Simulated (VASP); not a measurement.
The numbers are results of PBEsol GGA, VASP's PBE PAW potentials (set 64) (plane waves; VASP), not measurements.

VASP ran on this input.

### INCAR
```
SYSTEM  =  Cu3N
PREC  =  Accurate; ENCUT  =  520; LREAL  =  .FALSE.
LASPH  =  .TRUE.
EDIFF  =  1E-7; NELM  =  100; ALGO  =  Normal
LMAXMIX  =  4
ISMEAR  =  -5
GGA  =  PS
ISIF  =  2
LWAVE  =  .FALSE.; LCHARG  =  .TRUE.; LORBIT  =  11
NEDOS  =  601
LEFG  =  .TRUE.
```

File POSCAR:
```
Cu3N
1
    3.7700061665     0.0000000000     0.0000000000
    0.0000000000     3.7700061665     0.0000000000
    0.0000000000     0.0000000000     3.7700061665
Cu N
3 1
Direct
  0.0000000000   0.0000000000   0.5000000000
  0.5000000000   0.0000000000   0.0000000000
  0.0000000000   0.5000000000   0.0000000000
  0.0000000000   0.0000000000   0.0000000000
```

File KPOINTS:
```
Automatic mesh
0
Gamma
7 7 7
0 0 0
```

POTCAR, in this order: Cu N (PBE.64 set). Program: vasp_std.

What does the run give for the energy per atom (σ→0)?

```json
{
 "energy per atom (σ→0)": "-5.111 eV/atom"
}
```

OSZICAR:
```
...
DAV:  10    -0.204446718440E+02    0.16823E-02   -0.17613E-02  1215   0.246E+00    0.150E-01
DAV:  11    -0.204442985330E+02    0.37331E-03   -0.32073E-03  1499   0.916E-01    0.521E-02
DAV:  12    -0.204442173953E+02    0.81138E-04   -0.57335E-04  1517   0.260E-01    0.239E-02
DAV:  13    -0.204442180637E+02   -0.66847E-06   -0.45582E-05  1295   0.908E-02    0.657E-03
DAV:  14    -0.204442181451E+02   -0.81319E-07   -0.29317E-06  1369   0.165E-02    0.295E-03
DAV:  15    -0.204442180302E+02    0.11488E-06   -0.37721E-07  1041   0.130E-02    0.211E-03
DAV:  16    -0.204442180384E+02   -0.82555E-08   -0.40397E-07   803   0.868E-03
   1 F= -.20444218E+02 E0= -.20444218E+02  d E =0.000000E+00
```

The structure comes from a computed database's Cu3N entry (Pm-3m); how it stands against other phases isn't given here. It was relaxed first.
